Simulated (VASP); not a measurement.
All values below come from revPBE GGA, VASP's PBE PAW potentials (set 64) (plane waves; VASP 6.6.1).

VASP input:

### KPOINTS
```
Automatic mesh
0
G
 8 8 2
0 0 0
```

**INCAR**
```
# general
SYSTEM   =  MoSe2
PREC     =  Accurate
ENCUT    =  520
LREAL    =  F
LASPH    =  T

# electronic loop
EDIFF    =  1E-7
NELM     =  100
ALGO     =  Normal
LMAXMIX  =  4

# smearing
ISMEAR   =  0
SIGMA    =  0.05

# functional
GGA      =  RE

# ions
IBRION   =  2
NSW      =  30
ISIF     =  4
EDIFFG   =  -0.01

# output
LWAVE    =  F
LCHARG   =  F
```

POSCAR:
```
MoSe2
1.0
  1.7044441093  -2.9521842434   0.0000000000
  1.7044441093   2.9521842434   0.0000000000
  0.0000000000   0.0000000000  17.2548367376
Mo Se
2 4
Cart
  1.7044441093   0.9840633826   4.3137091844
  1.7044441093  -0.9840633826  12.9411275532
  1.7044441093   0.9840633826  14.6451113605
  1.7044441093  -0.9840633826   6.0176929917
  1.7044441093  -0.9840633826   2.6097253771
  1.7044441093   0.9840633826  11.2371437459
```

POTCAR, in this order: Mo_sv Se (PBE.64 set). Program: vasp_std.

Without a dispersion term in the relaxation, distances and binding between the weakly bound layers, chains or molecules are unreliable, and so is what depends on them.

Task: Predict the energy per atom (σ→0).

Result: 
```
Item                           Result
---------------------  --------------
energy per atom (σ→0)  -6.323 eV/atom
```

### OSZICAR
```
...
DAV:   3    -0.379384960815E+02    0.43540E-04   -0.53271E-04  1571   0.119E-01    0.600E-02
DAV:   4    -0.379384614588E+02    0.34623E-04   -0.10595E-04  1600   0.492E-02    0.275E-02
DAV:   5    -0.379384559792E+02    0.54796E-05   -0.17801E-05  1543   0.188E-02    0.757E-03
DAV:   6    -0.379384532816E+02    0.26975E-05   -0.34418E-06  1635   0.877E-03    0.223E-03
DAV:   7    -0.379384523258E+02    0.95588E-06   -0.11452E-06  1280   0.357E-03    0.884E-04
DAV:   8    -0.379384520740E+02    0.25177E-06   -0.24536E-07  1284   0.183E-03    0.454E-04
DAV:   9    -0.379384520081E+02    0.65889E-07   -0.10302E-07  1075   0.127E-03
   8 F= -.37938452E+02 E0= -.37938452E+02  d E =-.621096E-03
```

The compound is MoSe2 in the 2H layered structure. This cell is one point of a volume scan, at 1.06 of the reference volume. Symmetry was kept, so distortions that lower it aren't found.
